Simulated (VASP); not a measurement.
Method: LDA (Ceperley-Alder, Perdew-Zunger), VASP's LDA PAW potentials (set 64) (plane waves; VASP 6.6.1).

Input for VASP

**INCAR**
```
SYSTEM = K2S
PREC = Accurate; ENCUT = 300; LREAL = F
LASPH = T
EDIFF = 1E-6; NELM = 100; ALGO = Normal
ISMEAR = -1; SIGMA = 0.01
ISIF = 2
LWAVE = F; LCHARG = F
```

POSCAR:
```
K2S
1
    0.0000000000     3.7416800000     3.7416800000
    3.7416800000     0.0000000000     3.7416800000
    3.7416800000     3.7416800000     0.0000000000
K S
2 1
Direct
  0.2500000000   0.2500000000   0.2500000000
  0.7500000000   0.7500000000   0.7500000000
  0.0000000000   0.0000000000   0.0000000000
```

### KPOINTS
```
K-points
0
Gamma
  6 6 6
0 0 0
```

POTCAR, in this order: K_sv S (LDA.64 set). Program: vasp_std.

Output of the run:

File OSZICAR:
```
       N       E                     dE             d eps       ncg     rms          rms(c)
DAV:   1     0.115568796386E+03    0.11557E+03   -0.86531E+03   528   0.858E+02
DAV:   2    -0.177706711623E+01   -0.11735E+03   -0.11443E+03   592   0.285E+02
DAV:   3    -0.115689453570E+02   -0.97919E+01   -0.97741E+01   976   0.622E+01
DAV:   4    -0.117329385432E+02   -0.16399E+00   -0.16397E+00   720   0.784E+00
DAV:   5    -0.117381945204E+02   -0.52560E-02   -0.52558E-02   872   0.101E+00    0.539E+00
DAV:   6    -0.104339234427E+02    0.13043E+01   -0.43505E+00   624   0.873E+00    0.468E+00
DAV:   7    -0.103415949571E+02    0.92328E-01   -0.83684E-01   664   0.345E+00    0.374E+00
DAV:   8    -0.103358984796E+02    0.56965E-02   -0.25829E-01   560   0.227E+00    0.983E-01
DAV:   9    -0.103219776698E+02    0.13921E-01   -0.82090E-02   624   0.893E-01    0.570E-01
DAV:  10    -0.103237351586E+02   -0.17575E-02   -0.39817E-03   568   0.304E-01    0.129E-01
DAV:  11    -0.103235555570E+02    0.17960E-03   -0.11604E-03   816   0.108E-01    0.937E-02
DAV:  12    -0.103235968210E+02   -0.41264E-04   -0.18501E-04   584   0.606E-02    0.609E-02
DAV:  13    -0.103235917029E+02    0.51181E-05   -0.19546E-05   784   0.184E-02    0.229E-02
DAV:  14    -0.103235910289E+02    0.67394E-06   -0.29283E-06   552   0.117E-02
   1 F= -.10323591E+02 E0= -.10323591E+02  d E =-.375512E-13
```

### OUTCAR
```
------------------------ aborting loop because EDIFF is reached ----------------------------------------
  FORCE on cell =-STRESS in cart. coord.  units (eV):
  Direction    XX          YY          ZZ          XY          YZ          ZX
  --------------------------------------------------------------------------------------
  Total       -1.5214521     -1.5214521     -1.5214521      0.0000000      0.0000000     -0.0000000
  in kB      -23.2669219    -23.2669219    -23.2669219      0.0000000      0.0000000     -0.0000000
  external PRESSURE =     -23.2669219 kB  Pullay stress =       0.0000000 kB
  volume of cell :      104.77
      direct lattice vectors                 reciprocal lattice vectors
     0.000000000  3.741680000  3.741680000    -0.133629813  0.133629813  0.133629813
     3.741680000  0.000000000  3.741680000     0.133629813 -0.133629813  0.133629813
     3.741680000  3.741680000  0.000000000     0.133629813  0.133629813 -0.133629813
  FREE ENERGIE OF THE ION-ELECTRON SYSTEM (eV)
  ---------------------------------------------------
  free  energy   TOTEN  =       -10.3235910289 eV

  energy  without entropy=      -10.3235910289  energy(sigma->0) =      -10.32359103
```
(Selected blocks of OUTCAR.)

At this cut-off the stress carries a Pulay error, which pulls relaxed volumes low.

The structure is a typed K2S crystal. The cell was not relaxed at this level. The run is one of a series of settings (GGA removed, POTCAR K_sv S (LDA.64 set) against the base run), some of them coarse on purpose.
